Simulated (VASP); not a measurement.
Calculation: PBEsol GGA, VASP's PBE PAW potentials (set 64) (plane waves; VASP).

VASP ran on this input.

INCAR:
```
LORBIT = 11
ISMEAR = 0   ! Gaussian
ENCUT = 400   ! plane-wave cut-off (eV)
LWAVE = F
SYSTEM = CdCl2
GGA = PS   ! PBEsol
SIGMA = 0.05
LASPH = T
ALGO = Normal   ! blocked Davidson
ICHARG = 11
EDIFF = 1E-7   ! SCF stop (eV)
LMAXMIX = 4
LREAL = F
NELM = 100   ! most electronic steps
PREC = Accurate
LCHARG = F
```

**KPOINTS**
```
k-points along high-symmetry lines
12
Line-mode
Reciprocal
  0.000000   0.000000   0.000000 ! GAMMA
  0.500000   0.500000   0.500000 ! T

  0.500000   0.500000   0.500000 ! T
  0.811162   0.188838   0.500000 ! H_2

  0.500000  -0.188838   0.188838 ! H_0
  0.500000   0.000000   0.000000 ! L

  0.500000   0.000000   0.000000 ! L
  0.000000   0.000000   0.000000 ! GAMMA

  0.000000   0.000000   0.000000 ! GAMMA
  0.344419  -0.344419   0.000000 ! S_0

  0.655581   0.000000   0.344419 ! S_2
  0.500000   0.000000   0.500000 ! F

  0.500000   0.000000   0.500000 ! F
  0.000000   0.000000   0.000000 ! GAMMA
```

### POSCAR
```
CdCl2
1.0
  1.9085260786   1.1018884219   6.0615308499
 -1.9085260786   1.1018884219   6.0615308499
  0.0000000000  -2.2037758614   6.0615308513
Cd Cl
1 2
Direct
  0.0000000000   0.0000000000   0.0000000000
  0.7454631069   0.7454631069   0.7454631069
  0.2545368931   0.2545368931   0.2545368931
```

POTCAR, in this order: Cd Cl (PBE.64 set). Program: vasp_std. Read from the step before: CHGCAR.

The run wrote:

OSZICAR:
```
       N       E                     dE             d eps       ncg     rms          rms(c)
DAV:   1     0.164658249631E+03    0.16466E+03   -0.11544E+04  2896   0.112E+03
DAV:   2     0.169360282364E+01   -0.16296E+03   -0.15953E+03  3645   0.294E+02
DAV:   3    -0.727152854072E+01   -0.89651E+01   -0.89522E+01  3298   0.721E+01
DAV:   4    -0.735975452586E+01   -0.88226E-01   -0.88210E-01  3898   0.734E+00
DAV:   5    -0.736091763434E+01   -0.11631E-02   -0.11631E-02  3706   0.779E-01
DAV:   6    -0.736094500960E+01   -0.27375E-04   -0.27375E-04  3960   0.113E-01
DAV:   7    -0.736094575785E+01   -0.74824E-06   -0.74825E-06  3723   0.175E-02
DAV:   8    -0.736094577985E+01   -0.22003E-07   -0.22026E-07  3888   0.300E-03
   1 F= -.73609458E+01 E0= -.73609458E+01  d E =-.859654E-15
```

File OUTCAR:
```
 val. band max:       -0.6015356937   @ k =   0.5000   0.0000   0.5000

 cond. band min:       2.9426626166   @ k =   0.0000   0.0000   0.0000



 k-point     1 :       0.0000    0.0000    0.0000
  band No.  band energies     occupation
      1     -14.3420      2.00000
      2     -13.6345      2.00000
      3      -7.0904      2.00000
      4      -7.0904      2.00000
      5      -6.9129      2.00000
      6      -6.6297      2.00000
      7      -6.6297      2.00000
      8      -3.5992      2.00000
      9      -1.2109      2.00000
     10      -1.2109      2.00000
     11      -0.8886      2.00000
     12      -0.6872      2.00000
     13      -0.6872      2.00000
     14       2.9427      0.00000
     15       5.5201      0.00000
     16       8.5405      0.00000
     17       8.5405      0.00000

 k-point     2 :       0.0455    0.0455    0.0455
  band No.  band energies     occupation
      1     -14.3403      2.00000
      2     -13.6368      2.00000
      3      -7.0903      2.00000
      4      -7.0903      2.00000
      5      -6.9119      2.00000
      6      -6.6296      2.00000
      7      -6.6296      2.00000
      8      -3.5926      2.00000
      9      -1.2126      2.00000
     10      -1.2126      2.00000
     11      -0.9066      2.00000
     12      -0.6855      2.00000
     13      -0.6855      2.00000
     14       2.9623      0.00000
     15       5.5211      0.00000
     16       8.5444      0.00000
     17       8.5444      0.00000

 k-point     3 :       0.0909    0.0909    0.0909
  band No.  band energies     occupation
      1     -14.3351      2.00000
      2     -13.6436      2.00000
      3      -7.0902      2.00000
      4      -7.0902      2.00000
      5      -6.9092      2.00000
      6      -6.6297      2.00000
      7      -6.6297      2.00000
      8      -3.5730      2.00000
      9      -1.2176      2.00000
     10      -1.2176      2.00000
     11      -0.9589      2.00000
     12      -0.6808      2.00000
...
```

The density is held fixed in this step, so its total energy and stress have no physical meaning.

The structure comes from a computed database's CdCl2 entry (R-3m); how it stands against other phases isn't given here. It was relaxed first.
